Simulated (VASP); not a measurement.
Computed with PBE GGA, VASP's PBE PAW potentials (set 64) (plane waves; VASP).

Input for VASP

**INCAR**
```
SYSTEM=RuSi
PREC=Accurate; ENCUT=300; LREAL=.False.
LASPH=.True.
EDIFF=1E-8; NELM=100; ALGO=Normal
LMAXMIX=4
ISMEAR=0; SIGMA=0.05
GGA=PE
IBRION=8; NSW=1; ISIF=2
LWAVE=.False.; LCHARG=.False.
LEPSILON=.True.
```

**POSCAR**
```
RuSi
1
    4.6121100000     0.0000000000     0.0000000000
    0.0000000000     4.6121100000     0.0000000000
    0.0000000000     0.0000000000     4.6121100000
Si Ru
4 4
Direct
  0.1620000000   0.3380000000   0.6620000000
  0.6620000000   0.1620000000   0.3380000000
  0.8380000000   0.8380000000   0.8380000000
  0.3380000000   0.6620000000   0.1620000000
  0.8720000000   0.6280000000   0.3720000000
  0.3720000000   0.8720000000   0.6280000000
  0.1280000000   0.1280000000   0.1280000000
  0.6280000000   0.3720000000   0.8720000000
```

KPOINTS:
```
Automatic mesh
0
Gamma
4 4 4
0 0 0
```

POTCAR, in this order: Si Ru_pv (PBE.64 set). Program: vasp_std.

What VASP printed:

OUTCAR:
```
 ion  position               nearest neighbor table
   1  0.162  0.338  0.662-   5 2.32   6 2.36   7 2.36   8 2.36   6 2.65   7 2.65   8 2.65   2 2.87
                             4 2.87   3 2.87   3 2.87   2 2.87   4 2.87
   2  0.662  0.162  0.338-   6 2.32   5 2.36   7 2.36   8 2.36   8 2.65   5 2.65   7 2.65   1 2.87
                             3 2.87   4 2.87   3 2.87   1 2.87   4 2.87
   3  0.838  0.838  0.838-   7 2.32   6 2.36   5 2.36   8 2.36   8 2.65   5 2.65   6 2.65   2 2.87
                             4 2.87   1 2.87   2 2.87   1 2.87   4 2.87
   4  0.338  0.662  0.162-   8 2.32   6 2.36   7 2.36   5 2.36   5 2.65   6 2.65   7 2.65   1 2.87
                             1 2.87   2 2.87   2 2.87   3 2.87   3 2.87
   5  0.872  0.628  0.372-   1 2.32   2 2.36   3 2.36   4 2.36   2 2.65   3 2.65   4 2.65   8 2.82
                             6 2.82   8 2.82   7 2.82   7 2.82   6 2.82
   6  0.372  0.872  0.628-   2 2.32   1 2.36   3 2.36   4 2.36   4 2.65   1 2.65   3 2.65   8 2.82
                             7 2.82   5 2.82   8 2.82   7 2.82   5 2.82
   7  0.128  0.128  0.128-   3 2.32   2 2.36   1 2.36   4 2.36   4 2.65   1 2.65   2 2.65   5 2.82
                             6 2.82   8 2.82   6 2.82   5 2.82   8 2.82
   8  0.628  0.372  0.872-   4 2.32   2 2.36   3 2.36   1 2.36   1 2.65   2 2.65   3 2.65   7 2.82
                             5 2.82   5 2.82   6 2.82   6 2.82   7 2.82
  LATTYP: Found a simple cubic cell.
 ALAT       =     4.6121100000
 Subroutine PRICEL returns:
 Original cell was already a primitive cell.
 Subroutine GETGRP returns: Found 12 space group operations
The static configuration has the point symmetry C_3 .
 The point group associated with its full space group is T   .
The dynamic configuration has the point symmetry C_3 .
 Subroutine INISYM returns: Found 12 space group operations
 Subroutine IBZKPT returns following result:
 Found     11 irreducible k-points:

 Following reciprocal coordinates:
            Coordinates               Weight
  0.000000  0.000000  0.000000      1.000000
  0.250000  0.000000  0.000000      6.000000
  0.500000  0.000000  0.000000      3.000000
  0.250000  0.250000  0.000000     12.000000
  0.500000  0.250000  0.000000      6.000000
 -0.250000  0.500000  0.000000      6.000000
  0.500000  0.500000  0.000000      3.000000
  0.250000  0.250000  0.250000      8.000000
  0.500000  0.250000  0.250000     12.000000
  0.500000  0.500000  0.250000      6.000000
  0.500000  0.500000  0.500000      1.000000
 Subroutine IBZKPT_HF returns following result:
   k-points           NKPTS =     11   k-points in BZ     NKDIM =     11   number of bands    NBANDS=     43
   number of dos      NEDOS =    301   number of ions     NIONS =      8
   total plane-waves  NPLWV =  21952
   dimension x,y,z NGX =    28 NGY =   28 NGZ =   28
   dimension x,y,z NGXF=    56 NGYF=   56 NGZF=   56
   ions per type =               4   4
   PREC   = accura    normal or accurate (medium, high low for compatibility)
   ISTART =      0    job   : 0-new  1-cont  2-samecut
   ICHARG =      2    charge: 1-file 2-atom 10-const
   ISPIN  =      1    spin polarized calculation?
   LNONCOLLINEAR =      F non collinear calculations
   LSORBIT =      F    spin-orbit coupling
   INIWAV =      1    electr: 0-lowe 1-rand  2-diag
   ENCUT  =  300.0 eV  22.05 Ry    4.70 a.u.   6.51  6.51  6.51*2*pi/ulx,y,z
   NELM   =    100;   NELMIN=  2; NELMDL= -5     # of ELM steps
   EDIFF  = 0.1E-07   stopping-criterion for ELM
   LREAL  =      F    real-space projection
   NLSPLINE    = F    spline interpolate recip. space projectors
   LMAXMIX     =    4 max onsite mixed and CHGCAR
   VOSKOWN=      0    Vosko Wilk Nusair interpolation
   EDIFFG = 0.1E-06   stopping-criterion for IOM
   NSW    =      1    number of steps for IOM
   NBLOCK =      1;   KBLOCK =      1    inner block; outer block
   IBRION =      8    ionic relax: 0-MD 1-quasi-New 2-CG
   NFREE  =      0    steps in history (QN), initial steepest desc. (CG)
   ISIF   =      2    stress and relaxation
   ISYM   =      2    0-nonsym 1-usesym 2-fastsym
   TEIN   =    0.0    initial temperature
   TEBEG  =    0.0;   TEEND  =   0.0 temperature during run
   SMASS  =  -3.00    Nose mass-parameter (am)
   PSTRESS=    0.0 pullay stress
   NELECT =      72.0000    total number of electrons
...
```

**OUTCAR**
```


   1 f  =   15.312308 THz    96.210069 2PiTHz  510.763618 cm-1    63.326589 meV
             X         Y         Z           dx          dy          dz
      0.747162  1.558893  3.053217    -0.461343    0.461804   -0.470452
      3.053217  0.747162  1.558893     0.161709    0.106750   -0.071975
      3.864948  3.864948  3.864948    -0.108443   -0.196443   -0.156010
      1.558893  3.053217  0.747162    -0.191190    0.158611    0.242468
      4.021760  2.896405  1.715705     0.132638   -0.110269    0.120230
      1.715705  4.021760  2.896405     0.025377   -0.143639   -0.029553
      0.590350  0.590350  0.590350    -0.000013   -0.029672    0.149783
      2.896405  1.715705  4.021760     0.158028    0.003698   -0.000000

   2 f  =   15.312308 THz    96.210069 2PiTHz  510.763618 cm-1    63.326589 meV
             X         Y         Z           dx          dy          dz
      0.747162  1.558893  3.053217     0.085568   -0.069036   -0.001712
      3.053217  0.747162  1.558893    -0.398796   -0.440198    0.414845
      3.864948  3.864948  3.864948    -0.007235   -0.000748   -0.084402
      1.558893  3.053217  0.747162    -0.305993    0.370415    0.332154
      4.021760  2.896405  1.715705     0.083551    0.118434   -0.004956
      1.715705  4.021760  2.896405     0.081633    0.083551   -0.161535
      0.590350  0.590350  0.590350     0.118434   -0.081633   -0.012728
      2.896405  1.715705  4.021760     0.046750   -0.046750   -0.169306

   3 f  =   15.312308 THz    96.210069 2PiTHz  510.763618 cm-1    63.326589 meV
             X         Y         Z           dx          dy          dz
      0.747162  1.558893  3.053217    -0.034298   -0.057504   -0.002671
      3.053217  0.747162  1.558893     0.190124    0.127144   -0.209902
      3.864948  3.864948  3.864948     0.457737    0.427487    0.435744
      1.558893  3.053217  0.747162    -0.301911    0.242839    0.228513
      4.021760  2.896405  1.715705     0.063963   -0.049787   -0.119100
      1.715705  4.021760  2.896405    -0.146139   -0.032432   -0.041205
      0.590350  0.590350  0.590350    -0.120987   -0.145328   -0.077896
      2.896405  1.715705  4.021760     0.038811   -0.162682    0.000000

   4 f  =   13.917369 THz    87.445407 2PiTHz  464.233451 cm-1    57.557586 meV
             X         Y         Z           dx          dy          dz
      0.747162  1.558893  3.053217    -0.287178    0.287178   -0.287178
      3.053217  0.747162  1.558893    -0.287178   -0.287178    0.287178
      3.864948  3.864948  3.864948     0.287178    0.287178    0.287178
      1.558893  3.053217  0.747162     0.287178   -0.287178   -0.287178
      4.021760  2.896405  1.715705     0.029362   -0.029362    0.029362
      1.715705  4.021760  2.896405     0.029362    0.029362   -0.029362
      0.590350  0.590350  0.590350    -0.029362   -0.029362   -0.029362
      2.896405  1.715705  4.021760    -0.029362    0.029362    0.029362

   5 f  =   10.817924 THz    67.971023 2PiTHz  360.847114 cm-1    44.739320 meV
             X         Y         Z           dx          dy          dz
      0.747162  1.558893  3.053217     0.289959    0.186432   -0.026296
      3.053217  0.747162  1.558893    -0.148792    0.411500    0.285956
      3.864948  3.864948  3.864948     0.278436   -0.181222   -0.017990
      1.558893  3.053217  0.747162    -0.137269   -0.406290    0.294262
      4.021760  2.896405  1.715705     0.132614   -0.190549   -0.021948
      1.715705  4.021760  2.896405    -0.207009   -0.009611   -0.125948
      0.590350  0.590350  0.590350     0.136452    0.187804   -0.015270
      2.896405  1.715705  4.021760    -0.210847    0.006865   -0.119270

   6 f  =   10.817924 THz    67.971023 2PiTHz  360.847114 cm-1    44.739320 meV
             X         Y         Z           dx          dy          dz
      0.747162  1.558893  3.053217     0.308493    0.252256   -0.120036
      3.053217  0.747162  1.558893    -0.391104    0.120545   -0.302767
      3.864948  3.864948  3.864948    -0.330674    0.036707    0.340669
      1.558893  3.053217  0.747162     0.248063    0.168418    0.157938
      4.021760  2.896405  1.715705    -0.060383   -0.037160   -0.225605
      1.715705  4.021760  2.896405     0.103919   -0.143046   -0.164744
      0.590350  0.590350  0.590350     0.152500   -0.115123    0.144769
      2.896405  1.715705  4.021760    -0.108964   -0.009237    0.205630

   7 f  =   10.817924 THz    67.971023 2PiTHz  360.847114 cm-1    44.739320 meV
             X         Y         Z           dx          dy          dz
      0.747162  1.558893  3.053217     0.119359   -0.308385   -0.422363
      3.053217  0.747162  1.558893     0.135607    0.098119    0.141607
      3.864948  3.864948  3.864948    -0.081356    0.399126   -0.277690
      1.558893  3.053217  0.747162     0.336322   -0.007377    0.286280
      4.021760  2.896405  1.715705    -0.187821   -0.137183    0.071623
      1.715705  4.021760  2.896405     0.053453    0.189617   -0.116215
      0.590350  0.590350  0.590350    -0.120970    0.089362    0.187931
      2.896405  1.715705  4.021760    -0.013398   -0.237438    0.000092

   8 f  =   10.273318 THz    64.549158 2PiTHz  342.680987 cm-1    42.487008 meV
             X         Y         Z           dx          dy          dz
      0.747162  1.558893  3.053217    -0.288527    0.004666    0.293192
      3.053217  0.747162  1.558893    -0.288527   -0.004666   -0.293192
      3.864948  3.864948  3.864948     0.288527    0.004666   -0.293192
      1.558893  3.053217  0.747162     0.288527   -0.004666    0.293192
      4.021760  2.896405  1.715705    -0.115545    0.116502    0.232047
      1.715705  4.021760  2.896405    -0.115545   -0.116502   -0.232047
      0.590350  0.590350  0.590350     0.115545    0.116502   -0.232047
      2.896405  1.715705  4.021760     0.115545   -0.116502    0.232047

   9 f  =   10.273318 THz    64.549158 2PiTHz  342.680987 cm-1    42.487008 meV
             X         Y         Z           dx          dy          dz
      0.747162  1.558893  3.053217    -0.171968   -0.335856   -0.163887
      3.053217  0.747162  1.558893    -0.171968    0.335856    0.163887
      3.864948  3.864948  3.864948     0.171968   -0.335856    0.163887
      1.558893  3.053217  0.747162     0.171968    0.335856   -0.163887
      4.021760  2.896405  1.715705    -0.201235   -0.200682    0.000553
      1.715705  4.021760  2.896405    -0.201235    0.200682   -0.000553
      0.590350  0.590350  0.590350     0.201235   -0.200682   -0.000553
      2.896405  1.715705  4.021760     0.201235    0.200682    0.000553

  10 f  =   10.248520 THz    64.393350 2PiTHz  341.853826 cm-1    42.384453 meV
             X         Y         Z           dx          dy          dz
      0.747162  1.558893  3.053217     0.393812    0.131690   -0.250270
      3.053217  0.747162  1.558893     0.090758   -0.217141   -0.215881
      3.864948  3.864948  3.864948     0.397729   -0.186879   -0.210540
      1.558893  3.053217  0.747162     0.086841    0.161952   -0.176152
      4.021760  2.896405  1.715705     0.001404    0.260005    0.229078
      1.715705  4.021760  2.896405    -0.257009    0.000366   -0.033717
      0.590350  0.590350  0.590350    -0.028526   -0.230893    0.258649
...
```
(Selected blocks of OUTCAR.)

**OUTCAR**
```
 val. band max:       13.3518727750   @ k =   0.2500   0.0000   0.0000

 cond. band min:      13.5828856491   @ k =   0.2500   0.2500   0.0000


 Fermi energy:        13.4638366751

 k-point     1 :       0.0000    0.0000    0.0000
  band No.  band energies     occupation
      1     -29.7588      2.00000
      2     -29.7588      2.00000
      3     -29.7588      2.00000
      4     -29.5758      2.00000
      5     -29.5758      2.00000
      6     -29.5758      2.00000
      7     -29.5315      2.00000
      8     -29.3777      2.00000
      9     -29.3777      2.00000
     10     -29.2978      2.00000
     11     -29.2978      2.00000
     12     -29.2978      2.00000
     13       0.3192      2.00000
     14       4.6181      2.00000
     15       4.6181      2.00000
     16       4.6181      2.00000
     17       7.5215      2.00000
     18       7.5215      2.00000
     19       7.5215      2.00000
     20       8.3254      2.00000
     21       8.4632      2.00000
     22       8.4632      2.00000
     23       8.4632      2.00000
     24       9.3311      2.00000
     25       9.3311      2.00000
     26       9.3311      2.00000
     27       9.3369      2.00000
     28       9.3369      2.00000
     29      10.6908      2.00000
     30      10.6908      2.00000
     31      10.6908      2.00000
     32      12.8125      2.00000
     33      12.8125      2.00000
     34      12.8125      2.00000
     35      12.9897      2.00000
     36      12.9897      2.00000
     37      14.4848      0.00000
     38      14.4848      0.00000
     39      14.4848      0.00000
     40      16.7804      0.00000
     41      16.7804      0.00000
     42      16.7804      0.00000
     43      18.1328      0.00000

 k-point     2 :       0.2500    0.0000    0.0000
  band No.  band energies     occupation
      1     -29.7939      2.00000
      2     -29.7711      2.00000
      3     -29.6961      2.00000
      4     -29.6234      2.00000
      5     -29.6044      2.00000
...
```

At this cut-off the stress carries a Pulay error, which pulls relaxed volumes low.

The structure is a typed RuSi crystal. The cell was not relaxed at this level. The run is one of a series of settings (EDIFF = 1E-8, IBRION = 8, LEPSILON = .TRUE., NSW = 1 against the base run), some of them coarse on purpose.
